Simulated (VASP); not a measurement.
These are PBEsol GGA, VASP's PBE PAW potentials (set 64) (plane waves; VASP) values and carry that method's errors.

VASP input:

### INCAR
```
ALGO = Normal   # blocked Davidson
NELM = 100
LREAL = .FALSE.
IBRION = 2
LWAVE = .FALSE.
PREC = Accurate
ISMEAR = 0
SIGMA = 0.1   # width (eV)
GGA = PS   # PBEsol
EDIFFG = -0.005   # ionic stop
EDIFF = 1E-6   # SCF stop (eV)
LCHARG = .FALSE.
NSW = 50
ENCUT = 300   # plane-wave cut-off (eV)
LMAXMIX = 6   # l cut-off of mixed one-centre charges
ISIF = 2   # forces and stress, cell fixed
SYSTEM = As2Pt
LASPH = .TRUE.   # aspherical one-centre terms
```

File POSCAR:
```
As2Pt
1
    6.0732400000     0.0000000000     0.0000000000
    0.0000000000     6.0732400000     0.0000000000
    0.0000000000     0.0000000000     6.0732400000
As Pt
8 4
Direct
  0.3845220000   0.3754020000   0.3822240000
  0.6198130000   0.6053460000   0.5973120000
  0.1222560000   0.6253580000   0.8712960000
  0.8746310000   0.3859060000   0.1122790000
  0.8915690000   0.1087110000   0.6030770000
  0.1066840000   0.8862170000   0.4007980000
  0.6179180000   0.8752570000   0.1298670000
  0.4061370000   0.1283530000   0.8913410000
  0.0075540000   0.0103800000   0.0007080000
  0.4938300000  -0.0028900000   0.4956890000
  0.4828720000   0.4956380000   0.0072270000
 -0.0077860000   0.5063220000   0.5081810000
```

File KPOINTS:
```
Regular mesh
0
gamma
 4 4 4
```

POTCAR, in this order: As Pt (PBE.64 set). Program: vasp_std.

### Question
What will the output report for the number of irreducible k-points (NKPTS), largest plane-wave count, number of space-group operations, FFT grid (NGX, NGY, NGZ)?

### Answer

```yaml
number of irreducible k-points (NKPTS): 36
largest_plane_wave_count: 2680
number_of_space_group_operations: 1
FFT grid (NGX, NGY, NGZ): 36 × 36 × 36
```

The structure is a computed database's cubic As2Pt entry (space group 205) with its atoms moved at random, which leaves only the identity as a symmetry operation; how the phase stands against other phases isn't given here. This run relaxes the ions in a fixed cell. The run is one of a series of settings (EDIFFG = -0.005, IBRION = 2, NSW = 50 against the base run), some of them coarse on purpose.
